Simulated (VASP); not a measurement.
# SnPdCSeS in VASP: single point with PBE

Aim: the single point of SnPdCSeS with PBE.

All numbers are computed with VASP 6.6.1; they aren't measurements. Logs are shortened: lines on timing, memory, paths and dates and some standing lists are left out, and cuts for length are marked.

### 1 The cell of the first run

The cell holds a slab with vacuum, 5 atoms: a = 3.610 Å, b = 3.610 Å, c = 34.400 Å, α = 90.00°, β = 90.00°, γ = 120.00°.

### 2 Single point, PBE

INCAR

```
SYSTEM = SnPdCSeS
  ALGO = Normal
  DIPOL = 0.5 0.5 0.505
  EDIFF = 1E-6
  ENCUT = 520
  GGA = PE
  IDIPOL = 3
  ISIF = 2
  ISMEAR = -1
  LASPH = .True.
  LCHARG = .False.
  LDIPOL = .True.
  LREAL = .False.
  LWAVE = .False.
  NBANDS = 28
  NELM = 80
  PREC = Accurate
  SIGMA = 0.02
```

KPOINTS

```
k-points
0
Gamma
  6 6 1
  0 0 0
```

POSCAR

```
SnPdCSeS
1.0
    3.6098026767      0.0000000000      0.0000000000
   -1.8049013384      3.1261808207      0.0000000000
    0.0000000000      0.0000000000     34.4000000000
Pd S Se Sn C
1 1 1 1 1
Direct
    0.0000000000      0.0000000000      0.4586870177
    0.3333333333      0.6666666667      0.4939225834
    0.6666666667      0.3333333333      0.4183696515
    0.3333333333      0.6666666667      0.5746389965
    0.0000000000      0.0000000000      0.5816303485
```

Potentials or basis: VASP PAW PBE potentials, release 64 (Pd, S, Se, Sn_d, C).

Command:

```console
$ cat potpaw_PBE.64/Pd/POTCAR potpaw_PBE.64/S/POTCAR potpaw_PBE.64/Se/POTCAR potpaw_PBE.64/Sn_d/POTCAR potpaw_PBE.64/C/POTCAR > POTCAR
$ mpirun -np 1 vasp_std > vasp.out
```

OUTCAR:

```text
SYSTEM = SnPdCSeS
   EDIFF = 1E-6
   ENCUT = 520
   GGA = PE
   ISIF = 2
   ISMEAR = -1
   LASPH = .True.
   LREAL = .False.
   NELM = 80
   PREC = Accurate

 ion  position               nearest neighbor table
   1  0.000  0.000  0.459-   2 2.41   2 2.41   2 2.41   3 2.50   3 2.50   3 2.50
   2  0.333  0.667  0.494-   1 2.41   1 2.41   1 2.41   4 2.78
   3  0.667  0.333  0.418-   1 2.50   1 2.50   1 2.50
   4  0.333  0.667  0.575-   5 2.10   5 2.10   5 2.10   2 2.78
   5  0.000  0.000  0.582-   4 2.10   4 2.10   4 2.10

  LATTYP: Found a hexagonal cell.
 ALAT       =     3.6098026767
 C/A-ratio  =     9.5296067627

  Lattice vectors:

 A1 = (   3.6098026767,   0.0000000000,   0.0000000000)
 A2 = (  -1.8049013384,   3.1261808207,   0.0000000000)
 A3 = (   0.0000000000,   0.0000000000,  34.4000000000)

Analysis of symmetry for initial positions (statically):
=====================================================================
 Subroutine PRICEL returns:
 Original cell was already a primitive cell.

 Routine SETGRP: Setting up the symmetry group for a
 hexagonal supercell.

 Subroutine GETGRP returns: Found  6 space group operations
 (whereof  6 operations were pure point group operations)
 out of a pool of 24 trial point group operations.

The static configuration has the point symmetry C_3v.

Analysis of symmetry for dynamics (positions and initial velocities):
=====================================================================
 Subroutine PRICEL returns:
 Original cell was already a primitive cell.

 Routine SETGRP: Setting up the symmetry group for a
 hexagonal supercell.

 Subroutine GETGRP returns: Found  6 space group operations
 (whereof  6 operations were pure point group operations)
 out of a pool of 24 trial point group operations.

The dynamic configuration has the point symmetry C_3v.

 Subroutine INISYM returns: Found  6 space group operations
 (whereof  6 operations are pure point group operations),
 and found     1 'primitive' translations

----------------------------------------------------------------------------------------

                                     Primitive cell

  volume of cell :     388.2004

  direct lattice vectors                    reciprocal lattice vectors
     3.609802677  0.000000000  0.000000000     0.277023452  0.159939565  0.000000000
    -1.804901338  3.126180821  0.000000000     0.000000000  0.319879130  0.000000000
     0.000000000  0.000000000 34.400000000     0.000000000  0.000000000  0.029069767

  length of vectors
     3.609802677  3.609802677 34.400000000     0.319879130  0.319879130  0.029069767

  position of ions in fractional coordinates (direct lattice)
     0.000000000  0.000000000  0.458687018
     0.333333333  0.666666667  0.493922583
     0.666666667  0.333333333  0.418369652
     0.333333333  0.666666667  0.574638996
     0.000000000  0.000000000  0.581630348

  ion indices of the primitive-cell ions
   primitive index   ion index
                 1           1
                 2           2
                 3           3
                 4           4
                 5           5

----------------------------------------------------------------------------------------

 KPOINTS: k-points

Automatic generation of k-mesh.
 Grid dimensions read from file:
 generate k-points for:    6    6    1

 Generating k-lattice:

  Cartesian coordinates                     Fractional coordinates (reciprocal lattice)
     0.046170575  0.026656594  0.000000000     0.166666667  0.000000000  0.000000000
     0.000000000  0.053313188  0.000000000     0.000000000  0.166666667  0.000000000
     0.000000000  0.000000000  0.029069767     0.000000000  0.000000000  1.000000000

  Length of vectors
     0.053313188  0.053313188  0.029069767

  Shift w.r.t. Gamma in fractional coordinates (k-lattice)
     0.000000000  0.000000000  0.000000000

 Subroutine IBZKPT returns following result:
 ===========================================

 Found      7 irreducible k-points:

 Following reciprocal coordinates:
            Coordinates               Weight
  0.000000  0.000000  0.000000      1.000000
  0.166667 -0.000000  0.000000      6.000000
  0.333333 -0.000000  0.000000      6.000000
  0.500000 -0.000000  0.000000      3.000000
  0.166667  0.166667  0.000000      6.000000
  0.333333  0.166667  0.000000     12.000000
  0.333333  0.333333  0.000000      2.000000
   k-points           NKPTS =      7   k-points in BZ     NKDIM =      7   number of bands    NBANDS=     28
   number of dos      NEDOS =    301   number of ions     NIONS =      5
   total plane-waves  NPLWV = 200704
   dimension x,y,z NGX =    28 NGY =   28 NGZ =  256
   dimension x,y,z NGXF=    56 NGYF=   56 NGZF=  512
   ions per type =               1   1   1   1   1
   NGX,Y,Z   is equivalent  to a cutoff of  12.90, 12.90, 12.37 a.u.
   NGXF,Y,Z  is equivalent  to a cutoff of  25.79, 25.79, 24.74 a.u.
 SYSTEM =  SnPdCSeS
   PREC   = accura    normal or accurate (medium, high low for compatibility)
   ISTART =      0    job   : 0-new  1-cont  2-samecut
   ICHARG =      2    charge: 1-file 2-atom 10-const
   ISPIN  =      1    spin polarized calculation?
   LNONCOLLINEAR =      F non collinear calculations
   LSORBIT =      F    spin-orbit coupling
   LASPH  =      T    aspherical Exc in radial PAW
   ENCUT  =  520.0 eV  38.22 Ry    6.18 a.u.   6.71  6.71 63.96*2*pi/ulx,y,z
   NELM   =     80;   NELMIN=  2; NELMDL= -5     # of ELM steps
   EDIFF  = 0.1E-05   stopping-criterion for ELM
   LREAL  =      F    real-space projection
   EDIFFG = 0.1E-04   stopping-criterion for IOM
   NSW    =      0    number of steps for IOM
   IBRION =     -1    ionic relax: 0-MD 1-quasi-New 2-CG
   NFREE  =      0    steps in history (QN), initial steepest desc. (CG)
   ISIF   =      2    stress and relaxation
   ISYM   =      2    0-nonsym 1-usesym 2-fastsym
   POTIM  = 0.5000    time-step for ionic-motion
   TEBEG  =    0.0;   TEEND  =   0.0 temperature during run
   PSTRESS=    0.0 pullay stress
   NELECT =      40.0000    total number of electrons
   NUPDOWN=      -1.0000    fix difference up-down
   EMIN   =  10.00;   EMAX   =-10.00  energy-range for DOS
   EFERMI =   0.00;   METHOD = LEGACY
   ISMEAR =    -1;   SIGMA  =   0.02  broadening in eV -4-tet -1-fermi 0-gaus
   EFERMI_NEDOS =   21; number of points for ismear=-14 and -15
   IALGO  =     38    algorithm
   IMIX   =      4    mixing-type and parameters
     AMIX     =   0.40;   BMIX     =  1.00
     AMIX_MAG =   1.60;   BMIX_MAG =  1.00
  volume/ion in A,a.u.               =      77.64       523.94
  Fermi-wavevector in a.u.,A,eV,Ry     =   0.767496  1.450357  8.014515  0.589050
  Thomas-Fermi vector in A             =   1.868065
   LORBIT       =      0    0 simple, 1 ext, 2 COOP (PROOUT), +10 PAW based schemes
   GGA     = PE    functional components
   LHFCALC =     F    Hartree Fock is set to
   AEXX    =    0.0000 exact exchange contribution
   IVDW    =     0    specifies the selected vdW correction
   LEPSILON=     F    determine dielectric tensor
   LRPA    =     F    only Hartree local field effects (RPA)
 non-spin polarized calculation
  energy-cutoff  :      520.00
  volume of cell :      388.20
 maximum number of plane-waves:     10531
 NGX is ok and might be reduce to    28
   NGX = 13   NGY = 13   NGZ =127

 dipolmoment           0.000000      0.000000     -0.002861 electrons x Angstroem

 number of electron      40.0000001 magnetization

 dipolmoment           0.000000      0.000000      0.007758 electrons x Angstroem

 Free energy of the ion-electron system (eV)
  ---------------------------------------------------
  ext. energy  EPLUGINS =         0.00000000
  ---------------------------------------------------
  free energy    TOTEN  =       -24.01197270 eV

  energy without entropy =      -24.00989874  energy(sigma->0) =      -24.01093572

 E-fermi :  -2.2114     XC(G=0):  -2.9072

 val. band max:       -2.2421982705   @ k =   0.3333   0.3333   0.0000
 cond. band min:      -2.1806949529   @ k =   0.3333   0.3333   0.0000
 fundamental gap:      0.0615033176
 Fermi energy:        -2.2114466120

 k-point     1 :       0.0000    0.0000    0.0000
  band No.  band energies     occupation
      1     -23.3846      2.00000
      2     -23.1876      2.00000
      3     -23.1876      2.00000
      4     -23.1328      2.00000
      5     -23.1328      2.00000
      6     -16.7636      2.00000
[... 20 lines left out ...]
     27       2.7770      0.00000
     28       2.9702      0.00000

 k-point     2 :       0.1667   -0.0000    0.0000
  band No.  band energies     occupation
      1     -23.3647      2.00000
      2     -23.1944      2.00000
      3     -23.1706      2.00000
      4     -23.1412      2.00000
      5     -23.1208      2.00000
      6     -16.4930      2.00000
[... 20 lines left out ...]
     27       3.3112      0.00000
     28       3.4540      0.00000

 k-point     3 :       0.3333   -0.0000    0.0000
  band No.  band energies     occupation
      1     -23.3344      2.00000
      2     -23.2048      2.00000
      3     -23.1623      2.00000
      4     -23.1525      2.00000
      5     -23.0701      2.00000
      6     -15.8444      2.00000
[... 20 lines left out ...]
     27       3.9379      0.00000
     28       4.3901      0.00000

 k-point     4 :       0.5000   -0.0000    0.0000
  band No.  band energies     occupation
      1     -23.3257      2.00000
      2     -23.2092      2.00000
      3     -23.1628      2.00000
      4     -23.1529      2.00000
      5     -23.0396      2.00000
      6     -15.3820      2.00000
[... 20 lines left out ...]
     27       4.5974      0.00000
     28       4.9345      0.00000

 k-point     5 :       0.1667    0.1667    0.0000
  band No.  band energies     occupation
      1     -23.3351      2.00000
      2     -23.2035      2.00000
      3     -23.1657      2.00000
      4     -23.1490      2.00000
      5     -23.0879      2.00000
      6     -16.0289      2.00000
[... 20 lines left out ...]
     27       3.8226      0.00000
     28       4.0031      0.00000

 k-point     6 :       0.3333    0.1667    0.0000
  band No.  band energies     occupation
      1     -23.3067      2.00000
      2     -23.2092      2.00000
      3     -23.1701      2.00000
      4     -23.1501      2.00000
      5     -23.0552      2.00000
      6     -15.4464      2.00000
[... 20 lines left out ...]
     27       4.6973      0.00000
     28       5.1726      0.00000

 k-point     7 :       0.3333    0.3333    0.0000
  band No.  band energies     occupation
      1     -23.2796      2.00000
      2     -23.2108      2.00000
      3     -23.1782      2.00000
      4     -23.1443      2.00000
      5     -23.0629      2.00000
      6     -15.2588      2.00000
[... 20 lines left out ...]
     27       5.4903      0.00000
     28       5.6278      0.00000

------------------------ aborting loop because EDIFF is reached ----------------------------------------

 vacuum level on the upper side and lower side of the slab       (xc-potential included)         0.055        -0.068

  FORCE on cell =-STRESS in cart. coord.  units (eV):
  Direction    XX          YY          ZZ          XY          YZ          ZX
  --------------------------------------------------------------------------------------
  -------------------------------------------------------------------------------------
  Total        1.3690829      1.3690829      0.8680886     -0.0000000      0.0000000     -0.0000000
  in kB        5.6504669      5.6504669      3.5827678     -0.0000000      0.0000000     -0.0000000
  external PRESSURE =       4.9612338 kB  Pullay stress =       0.0000000 kB

 VOLUME and BASIS-vectors are now :
 -----------------------------------------------------------------------------
  energy-cutoff  :      520.00
  volume of cell :      388.20
      direct lattice vectors                 reciprocal lattice vectors
     3.609802677  0.000000000  0.000000000     0.277023452  0.159939565  0.000000000
    -1.804901338  3.126180821  0.000000000     0.000000000  0.319879130  0.000000000
     0.000000000  0.000000000 34.400000000     0.000000000  0.000000000  0.029069767

 POSITION                                       TOTAL-FORCE (eV/Angst)
 -----------------------------------------------------------------------------------
      0.00000      0.00000     15.77883        -0.000000      0.000000     -0.049898
     -0.00000      2.08412     16.99094        -0.000000     -0.000000     -0.031432
      1.80490      1.04206     14.39192        -0.000000      0.000000     -0.111979
     -0.00000      2.08412     19.76758         0.000000     -0.000000      0.141889
      0.00000      0.00000     20.00808        -0.000000      0.000000      0.051420
 -----------------------------------------------------------------------------------
    total drift:                                0.000000     -0.000000     -0.000512

  FREE ENERGIE OF THE ION-ELECTRON SYSTEM (eV)
  ---------------------------------------------------
  free  energy   TOTEN  =       -24.0119727003 eV

  energy  without entropy=      -24.0098987444  energy(sigma->0) =      -24.01093572

 vacuum level on the upper side and lower side of the slab         2.767         2.642
```

Wall time 2.3 min (1 thread of Intel Xeon Platinum 8488C (Sapphire Rapids), shared host); peak memory 0.52 GiB.

What came out:

| Item | Value |
| --- | --- |
| Free energy | -24.0120 eV |
| Largest force | 0.142 eV/Å |
| Band gap on the k mesh | 0.06 eV, direct |

Forces on the atoms (eV/Å):
```
Pd   0.000  0.000 -0.050
S    0.000  0.000 -0.031
Se   0.000  0.000 -0.112
Sn   0.000  0.000  0.142
C    0.000  0.000  0.051
```

Caveat: spin-orbit coupling is left out, which moves the levels of the heavy elements.
